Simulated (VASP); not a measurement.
Computed with SCAN meta-GGA with spin-orbit coupling, VASP's PBE PAW potentials (set 64) (plane waves; VASP).

VASP ran on this input.

### KPOINTS
```
Automatic mesh
0
Gamma
6 6 4
0 0 0
```

INCAR:
```
ALGO = Normal
EDIFF = 1E-6
ENCUT = 400
GGA_COMPAT = F
ISMEAR = 0
LASPH = T
LCHARG = F
LMAXMIX = 6
LMIXTAU = T
LREAL = F
LSORBIT = T
LWAVE = F
MAGMOM = 9*0
METAGGA = SCAN
NELM = 100
PREC = Accurate
SIGMA = 0.05
SYSTEM = PtSe2
```

POSCAR:
```
PtSe2
1
    3.6996169725     0.0000000000     0.0000000000
   -1.8498084863     3.2039627696    -0.0000000000
    0.0000000000    -0.0000000000     5.6450364755
Se Pt
2 1
Direct
  0.3333330000   0.6666670000   0.2283626973
  0.6666670000   0.3333330000   0.7716373027
  1.0000000000   0.0000000000   1.0000000000
```

KPOINTS_OPT:
```
k-points along high-symmetry lines
5
Line-mode
Reciprocal
  0.000000   0.000000   0.000000 ! GAMMA
  0.500000   0.000000   0.000000 ! M

  0.500000   0.000000   0.000000 ! M
  0.333333   0.333333   0.000000 ! K

  0.333333   0.333333   0.000000 ! K
  0.000000   0.000000   0.000000 ! GAMMA

  0.000000   0.000000   0.000000 ! GAMMA
  0.000000   0.000000   0.500000 ! A

  0.000000   0.000000   0.500000 ! A
  0.500000   0.000000   0.500000 ! L

  0.500000   0.000000   0.500000 ! L
  0.333333   0.333333   0.500000 ! H

  0.333333   0.333333   0.500000 ! H
  0.000000   0.000000   0.500000 ! A

  0.500000   0.000000   0.500000 ! L
  0.500000   0.000000   0.000000 ! M

  0.333333   0.333333   0.500000 ! H
  0.333333   0.333333   0.000000 ! K
```

POTCAR, in this order: Se Pt (PBE.64 set). Program: vasp_ncl.

The path is coarsely sampled, so an indirect gap can come out somewhat too large.

Estimate the energy per atom (σ→0), band gap (over mesh and band path).

The energy per atom (σ→0) comes out as -37.451 eV/atom and the band gap (over mesh and band path) is 0.67 eV.

OSZICAR:
```
...
DAV:  14    -0.112351279887E+03   -0.33852E-03   -0.15957E-03  1482   0.481E-01    0.401E-02
DAV:  15    -0.112351484051E+03   -0.20416E-03   -0.72807E-05  1608   0.874E-02    0.224E-02
DAV:  16    -0.112351545573E+03   -0.61521E-04   -0.67061E-05  1476   0.987E-02    0.108E-02
DAV:  17    -0.112351540786E+03    0.47865E-05   -0.78569E-06  1584   0.308E-02    0.342E-03
DAV:  18    -0.112351541162E+03   -0.37553E-06   -0.26086E-06  1478   0.182E-02
   1 F= -.11235154E+03 E0= -.11235154E+03  d E =-.376950E-13  mag=    -0.0000     0.0000     0.0000
       N       E                     dE             ncg
       N       E                     dE             ncg
```

The structure comes from a measured PtSe2 entry (P-3m1) of the Crystallography Open Database, whose conditions weren't checked. It was relaxed first, which changed the volume by +11 %. The growth is all along c (5.03 to 5.65 Å), between the layers, since SCAN without a dispersion correction binds them too weakly. Bulk PtSe2 at its measured spacing is a semimetal, so the gap belongs to this stretched cell and not to the real crystal.
